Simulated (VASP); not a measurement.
A convergence study with VASP on Se (atoms displaced from the space group 152 structure): one setting is varied, all else stays as given below, so the limit is that of these other settings. The cell's lengths are 1 % over those of the tabulated start and one atom is moved, so it is off equilibrium.

```
CELL_PARAMETERS angstrom
      2.20685    -3.82238     0.00000
      2.20685     3.82238     0.00000
      0.00000     0.00000     4.99950
ATOMIC_POSITIONS crystal
  Se 0.00000 0.22500 0.66667
  Se 0.77500 0.77500 0.00000
  Se 0.23873 0.01373 0.33333
```

Calculation: PBE GGA, VASP's PBE PAW potentials (set 64) (plane waves; VASP). The tightest run used: 1000 eV cut-off, 7×7×5 Γ-centred mesh, Gaussian smearing of 0.050 eV, potentials Se.

The reference is ENCUT = 1000, which took about 4 core-minutes. Costs are core time on shared hosts, one run each; read them as rough ratios.

Question: Of the settings ENCUT = 150; ENCUT = 200; ENCUT = 250; ENCUT = 300; ENCUT = 350; ENCUT = 400; ENCUT = 450; ENCUT = 500; ENCUT = 550; ENCUT = 600; ENCUT = 650; ENCUT = 700; ENCUT = 750; ENCUT = 800; ENCUT = 850; ENCUT = 1000, which is the lowest that keeps the difference from the reference in E (eV/atom) within 0.001 from there on, and what does it cost?

Answer: ENCUT = 300; its cost over the reference is about 1/6.
```csv
setting,difference in E (eV/atom),cost over the reference
ENCUT = 150,0.0000,about 1/20
ENCUT = 200,0.0075,about 1/10
ENCUT = 250,0.0015,about 1/9
ENCUT = 300,0.0005,about 1/6
ENCUT = 350,0.0003,about 1/6
ENCUT = 400,0.0002,about 1/4
ENCUT = 450,0.0002,about 1/4
ENCUT = 500,0.0001,about 1/4
ENCUT = 550,0.0001,about 1/3
ENCUT = 600,0.0000,about 1/3
ENCUT = 650,0.0000,about 1/2
ENCUT = 700,0.0000,within a factor of 2
ENCUT = 750,0.0000,within a factor of 2
ENCUT = 800,0.0000,within a factor of 2
ENCUT = 850,0.0000,within a factor of 2
ENCUT = 1000,0.0000,reference
```

Left out are rungs that failed or repeat a setting and relaxations that didn't move; long series are thinned to 24 rows.

The compound is Se in the trig structure. The cell was not relaxed at this level, it is distorted from the ideal structure.
